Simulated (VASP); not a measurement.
Level of theory: r2SCAN meta-GGA, VASP's PBE PAW potentials (set 64) (plane waves; VASP).

VASP input:

File POSCAR:
```
Nb(110) slab
1
    2.8612210825    -0.0000000000     0.0000000000
   -0.9537403608     2.6975852317     0.0000000000
   -0.0000000000     0.0000000000    24.3622240053
Nb
4
Direct
  0.7500000000   0.2500000000   0.3605883196
  0.2500000000   0.7500000000   0.4507129163
  0.7500000000   0.2500000000   0.5492870837
  0.2500000000   0.7500000000   0.6394116804
```

**INCAR**
```
LMIXTAU = .TRUE.
NSW = 120   # most ionic steps
IDIPOL = 3
ALGO = Normal
LREAL = .FALSE.   # projection in real space or not
ISIF = 2   # forces and stress, cell fixed
LMAXMIX = 4   # l cut-off of mixed one-centre charges
DIPOL = 0.5 0.5 0.5
LCHARG = .FALSE.
LWAVE = .TRUE.
EDIFF = 1E-5   # SCF stop (eV)
METAGGA = R2SCAN
NELMIN = 4
SYSTEM = Nb(110) slab
PREC = Normal
LASPH = .TRUE.   # aspherical one-centre terms
ISMEAR = 1
SIGMA = 0.1   # width (eV)
IBRION = 2   # conjugate gradients
LDIPOL = .TRUE.
NELM = 100
EDIFFG = -0.03   # ionic stop
ENCUT = 400
```

**KPOINTS**
```
Automatic mesh
0
Gamma
10 10 1
0 0 0
```

POTCAR, in this order: Nb_sv (PBE.64 set). Program: vasp_std.

The resulting files:

OSZICAR:
```
...
DAV:  76    -0.972441249487E+02    0.16286E-03   -0.23718E-04  1684   0.100E-01    0.308E-02
DAV:  77    -0.972453824723E+02   -0.12575E-02   -0.19477E-04  1803   0.975E-02    0.297E-02
DAV:  78    -0.972460230323E+02   -0.64056E-03   -0.97526E-05  2305   0.940E-02    0.278E-02
DAV:  79    -0.972460996592E+02   -0.76627E-04   -0.17807E-05  1510   0.415E-02    0.279E-02
DAV:  80    -0.972461638134E+02   -0.64154E-04   -0.14381E-06  1265   0.919E-03    0.278E-02
DAV:  81    -0.972535292671E+02   -0.73655E-02   -0.17244E-03  2041   0.229E-01    0.265E-02
DAV:  82    -0.972544997932E+02   -0.97053E-03   -0.13892E-04  2221   0.545E-02    0.295E-02
DAV:  83    -0.972537676915E+02    0.73210E-03   -0.18276E-05  1703   0.274E-02    0.290E-02
DAV:  84    -0.972531017612E+02    0.66593E-03   -0.17958E-05  1610   0.295E-02    0.284E-02
DAV:  85    -0.972516990819E+02    0.14027E-02   -0.77763E-05  1885   0.725E-02    0.289E-02
DAV:  86    -0.972541623102E+02   -0.24632E-02   -0.34191E-04  1985   0.141E-01    0.203E-02
DAV:  87    -0.972613149643E+02   -0.71527E-02   -0.11809E-03  2069   0.225E-01    0.250E-02
DAV:  88    -0.972660359242E+02   -0.47210E-02   -0.39663E-04  2278   0.131E-01    0.321E-02
DAV:  89    -0.972649637357E+02    0.10722E-02   -0.81417E-05  1741   0.623E-02    0.327E-02
DAV:  90    -0.972650264689E+02   -0.62733E-04   -0.67916E-06  1725   0.133E-02    0.334E-02
DAV:  91    -0.972590391284E+02    0.59873E-02   -0.46769E-04  2027   0.148E-01    0.253E-02
DAV:  92    -0.972488067457E+02    0.10232E-01   -0.20920E-03  2104   0.289E-01    0.214E-02
DAV:  93    -0.972487318002E+02    0.74945E-04   -0.84963E-05  2236   0.652E-02    0.196E-02
DAV:  94    -0.972488357283E+02   -0.10393E-03   -0.19926E-05  1570   0.363E-02    0.169E-02
DAV:  95    -0.972490750401E+02   -0.23931E-03   -0.82202E-06  1586   0.216E-02    0.165E-02
DAV:  96    -0.972548441738E+02   -0.57691E-02   -0.11474E-03  2048   0.236E-01    0.205E-02
DAV:  97    -0.972546486933E+02    0.19548E-03   -0.46612E-05  2085   0.409E-02    0.195E-02
DAV:  98    -0.972546175558E+02    0.31137E-04   -0.32483E-06  1544   0.164E-02    0.196E-02
DAV:  99    -0.972546153129E+02    0.22428E-05   -0.65812E-07  1255   0.731E-03
   1 F= -.97254615E+02 E0= -.97253943E+02  d E =-.972546E+02
       N       E                     dE             d eps       ncg     rms          rms(c)
DAV:   1    -0.972404220124E+02    0.14196E-01   -0.11926E+00  2050   0.871E+00    0.183E-01
DAV:   2    -0.972520230468E+02   -0.11601E-01   -0.73425E-02  2383   0.220E+00    0.120E-01
DAV:   3    -0.972506784523E+02    0.13446E-02   -0.75871E-03  2998   0.658E-01    0.105E-01
DAV:   4    -0.972476035522E+02    0.30749E-02   -0.24210E-03  2379   0.425E-01    0.621E-02
DAV:   5    -0.972439975065E+02    0.36060E-02   -0.14344E-03  2126   0.287E-01    0.223E-02
DAV:   6    -0.972464089096E+02   -0.24114E-02   -0.11036E-03  1982   0.279E-01    0.116E-02
DAV:   7    -0.972460716775E+02    0.33723E-03   -0.35548E-04  2084   0.148E-01    0.549E-03
DAV:   8    -0.972465920186E+02   -0.52034E-03   -0.11763E-04  1963   0.931E-02    0.361E-03
DAV:   9    -0.972461571721E+02    0.43485E-03   -0.10358E-04  1496   0.780E-02    0.312E-03
DAV:  10    -0.972463442980E+02   -0.18713E-03   -0.77562E-05  1572   0.718E-02    0.259E-03
DAV:  11    -0.972463914857E+02   -0.47188E-04   -0.48343E-05  1588   0.558E-02    0.286E-03
DAV:  12    -0.972464425086E+02   -0.51023E-04   -0.22169E-05  1524   0.377E-02    0.290E-03
DAV:  13    -0.972462649586E+02    0.17755E-03   -0.12349E-04  1598   0.841E-02    0.291E-03
DAV:  14    -0.972463334762E+02   -0.68518E-04   -0.11491E-04  1742   0.903E-02    0.319E-03
DAV:  15    -0.972462195675E+02    0.11391E-03   -0.80553E-04  1942   0.191E-01    0.350E-03
DAV:  16    -0.972465905204E+02   -0.37095E-03   -0.31491E-04  1934   0.129E-01    0.421E-03
DAV:  17    -0.972466722706E+02   -0.81750E-04   -0.47158E-05  1991   0.607E-02    0.535E-03
DAV:  18    -0.972467633936E+02   -0.91123E-04   -0.13115E-05  1464   0.342E-02    0.563E-03
DAV:  19    -0.972467547805E+02    0.86130E-05   -0.51529E-06  1411   0.272E-02
   2 F= -.97246755E+02 E0= -.97246432E+02  d E =0.786053E-02
       N       E                     dE             d eps       ncg     rms          rms(c)
DAV:   1    -0.972425050091E+02    0.42584E-02   -0.40224E-01  2050   0.505E+00    0.102E-01
DAV:   2    -0.972474230470E+02   -0.49180E-02   -0.25448E-02  2382   0.130E+00    0.764E-02
DAV:   3    -0.972477357041E+02   -0.31266E-03   -0.30898E-03  2906   0.438E-01    0.580E-02
DAV:   4    -0.972474037799E+02    0.33192E-03   -0.75955E-04  2665   0.238E-01    0.334E-02
DAV:   5    -0.972473697029E+02    0.34077E-04   -0.33424E-04  2276   0.145E-01    0.155E-02
DAV:   6    -0.972476452040E+02   -0.27550E-03   -0.12995E-04  1949   0.985E-02    0.826E-03
DAV:   7    -0.972476684760E+02   -0.23272E-04   -0.27887E-05  1566   0.502E-02    0.449E-03
DAV:   8    -0.972477349835E+02   -0.66507E-04   -0.45321E-05  1799   0.651E-02    0.280E-03
DAV:   9    -0.972477754190E+02   -0.40436E-04   -0.15547E-05  1682   0.348E-02    0.225E-03
DAV:  10    -0.972477683161E+02    0.71029E-05   -0.48242E-06  1323   0.237E-02
   3 F= -.97247768E+02 E0= -.97247680E+02  d E =0.684700E-02
       N       E                     dE             d eps       ncg     rms          rms(c)
DAV:   1    -0.972477669664E+02    0.84526E-05   -0.21983E-03  2092   0.374E-01    0.786E-03
DAV:   2    -0.972477888974E+02   -0.21931E-04   -0.15120E-04  2356   0.103E-01    0.701E-03
DAV:   3    -0.972477951423E+02   -0.62449E-05   -0.17214E-05  1406   0.388E-02    0.377E-03
DAV:   4    -0.972477845008E+02    0.10642E-04   -0.15440E-05  1360   0.454E-02    0.309E-03
DAV:   5    -0.972477868999E+02   -0.23991E-05   -0.34516E-06  1253   0.183E-02
   4 F= -.97247787E+02 E0= -.97247680E+02  d E =0.682841E-02
       N       E                     dE             d eps       ncg     rms          rms(c)
DAV:   1    -0.972468666861E+02    0.91781E-03   -0.95579E-02  1962   0.263E+00    0.526E-02
DAV:   2    -0.972446254489E+02    0.22412E-02   -0.91031E-03  2047   0.745E-01    0.477E-02
DAV:   3    -0.972462060994E+02   -0.15807E-02   -0.91483E-04  2279   0.249E-01    0.274E-02
DAV:   4    -0.972470326884E+02   -0.82659E-03   -0.22949E-04  2108   0.943E-02    0.225E-02
DAV:   5    -0.972472809095E+02   -0.24822E-03   -0.12175E-04  1895   0.725E-02    0.150E-02
DAV:   6    -0.972477590706E+02   -0.47816E-03   -0.17439E-04  1962   0.111E-01    0.623E-03
DAV:   7    -0.972479936008E+02   -0.23453E-03   -0.98868E-05  1747   0.649E-02    0.423E-03
DAV:   8    -0.972480040763E+02   -0.10475E-04   -0.99375E-06  1615   0.244E-02    0.498E-03
DAV:   9    -0.972479925353E+02    0.11541E-04   -0.20356E-06  1143   0.125E-02    0.517E-03
DAV:  10    -0.972480131408E+02   -0.20605E-04   -0.63507E-06  1367   0.192E-02    0.421E-03
DAV:  11    -0.972480519108E+02   -0.38770E-04   -0.31737E-05  1587   0.412E-02    0.685E-03
DAV:  12    -0.972480548486E+02   -0.29378E-05   -0.17019E-06  1353   0.141E-02
   5 F= -.97248055E+02 E0= -.97247903E+02  d E =-.267949E-03
       N       E                     dE             d eps       ncg     rms          rms(c)
DAV:   1    -0.972377109115E+02    0.10341E-01   -0.86022E-01  1954   0.788E+00    0.167E-01
DAV:   2    -0.972337576233E+02    0.39533E-02   -0.73956E-02  2018   0.218E+00    0.141E-01
DAV:   3    -0.972418048129E+02   -0.80472E-02   -0.79633E-03  2295   0.746E-01    0.797E-02
DAV:   4    -0.972446946360E+02   -0.28898E-02   -0.15970E-03  2817   0.257E-01    0.652E-02
DAV:   5    -0.972451306527E+02   -0.43602E-03   -0.83493E-04  2753   0.159E-01    0.434E-02
DAV:   6    -0.972473567821E+02   -0.22261E-02   -0.94410E-04  2023   0.197E-01    0.169E-02
DAV:   7    -0.972483712212E+02   -0.10144E-02   -0.49653E-04  2194   0.142E-01    0.114E-02
DAV:   8    -0.972484612175E+02   -0.89996E-04   -0.56733E-05  2108   0.562E-02    0.118E-02
DAV:   9    -0.972484556599E+02    0.55576E-05   -0.65476E-06  1499   0.246E-02
   6 F= -.97248456E+02 E0= -.97248246E+02  d E =-.668760E-03
```

OUTCAR:
```
------------------------ aborting loop because EDIFF is reached ----------------------------------------
  FORCE on cell =-STRESS in cart. coord.  units (eV):
  Direction    XX          YY          ZZ          XY          YZ          ZX
  --------------------------------------------------------------------------------------
  Total       -2.4862013     -2.2318422     -0.4962467      0.3597185      0.0000000      0.0000000
  in kB      -21.1837748    -19.0164977     -4.2282894      3.0649953      0.0000000      0.0000000
  external PRESSURE =     -14.8095206 kB  Pullay stress =       0.0000000 kB
  volume of cell :      188.04
      direct lattice vectors                 reciprocal lattice vectors
     2.861221083  0.000000000  0.000000000     0.349501129  0.123567304  0.000000000
    -0.953740361  2.697585232  0.000000000     0.000000000  0.370701911  0.000000000
     0.000000000  0.000000000 24.362224005     0.000000000  0.000000000  0.041047156
 POSITION                                       TOTAL-FORCE (eV/Angst)
 -----------------------------------------------------------------------------------
      1.90748      0.67440      8.79421        -0.000000     -0.000000      0.029817
      0.00000      2.02319     11.00073        -0.000000      0.000000     -0.003151
      1.90748      0.67440     13.36149        -0.000000      0.000000      0.003151
      0.00000      2.02319     15.56801         0.000000      0.000000     -0.029817
 -----------------------------------------------------------------------------------
    total drift:                               -0.000000      0.000000     -0.000000
  FREE ENERGIE OF THE ION-ELECTRON SYSTEM (eV)
  ---------------------------------------------------
  free  energy   TOTEN  =       -97.2484556599 eV

  energy  without entropy=      -97.2478254650  energy(sigma->0) =      -97.24824559

 reached required accuracy - stopping structural energy minimisation
```
(Selected blocks of OUTCAR.)

### CONTCAR
```
Nb(110) slab
   1.00000000000000
     2.8612210825000002    0.0000000000000000    0.0000000000000000
    -0.9537403608000000    2.6975852317000002    0.0000000000000000
     0.0000000000000000    0.0000000000000000   24.3622240052999999
  Nb
     4
Direct
     0.7500000000000000    0.2500000000000000    0.3609773405186997
     0.2500000000000000    0.7500000000000000    0.4515488623017256
     0.7500000000000000    0.2500000000000000    0.5484511376982742
     0.2500000000000000    0.7500000000000000    0.6390226594813003
```

File OUTCAR:
```
 val. band max:        1.5959464595   @ k =  -0.2000   0.2000   0.0000

 cond. band min:       1.6057961857   @ k =   0.2000   0.1000   0.0000


 Fermi energy:         1.5990584200

 k-point     1 :       0.0000    0.0000    0.0000
  band No.  band energies     occupation
      1     -54.7296      2.00000
      2     -54.7162      2.00000
      3     -54.4579      2.00000
      4     -54.3473      2.00000
      5     -30.6352      2.00000
      6     -30.3972      2.00000
      7     -29.7240      2.00000
      8     -29.6764      2.00000
      9     -29.6329      2.00000
     10     -29.3504      2.00000
     11     -29.3503      2.00000
     12     -29.3110      2.00000
     13     -29.2755      2.00000
     14     -29.1467      2.00000
     15     -29.1464      2.00000
     16     -29.1393      2.00000
     17      -4.2714      2.00000
     18      -3.2114      2.00000
     19      -2.3817      2.00000
     20      -2.3349      2.00000
     21      -0.1527      2.00000
     22       0.2197      2.00000
     23       1.1121      2.00000
     24       1.1919      2.00000
     25       1.4207      2.03014
     26       1.8428     -0.00304
     27       1.9058     -0.00013
     28       2.1535     -0.00000
     29       2.5595     -0.00000
     30       3.2675     -0.00000
     31       3.5197     -0.00000

 k-point     2 :       0.1000    0.0000    0.0000
  band No.  band energies     occupation
      1     -54.7131      2.00000
      2     -54.7011      2.00000
      3     -54.4461      2.00000
      4     -54.3399      2.00000
      5     -30.6003      2.00000
      6     -30.3908      2.00000
      7     -29.8375      2.00000
      8     -29.7393      2.00000
      9     -29.5906      2.00000
     10     -29.4275      2.00000
     11     -29.4028      2.00000
     12     -29.3688      2.00000
     13     -29.2441      2.00000
     14     -29.2314      2.00000
     15     -29.1922      2.00000
     16     -29.1503      2.00000
     17      -3.9602      2.00000
...
```

The cell is a thin slab with vacuum, built from Nb (bcc): (110) face, four layers thick. In the first ionic step the SCF energy wandered by several meV before it met EDIFF. That step's energy lies below the last one's by a similar amount, so the rise is SCF noise and not a real cost of relaxing the slab.
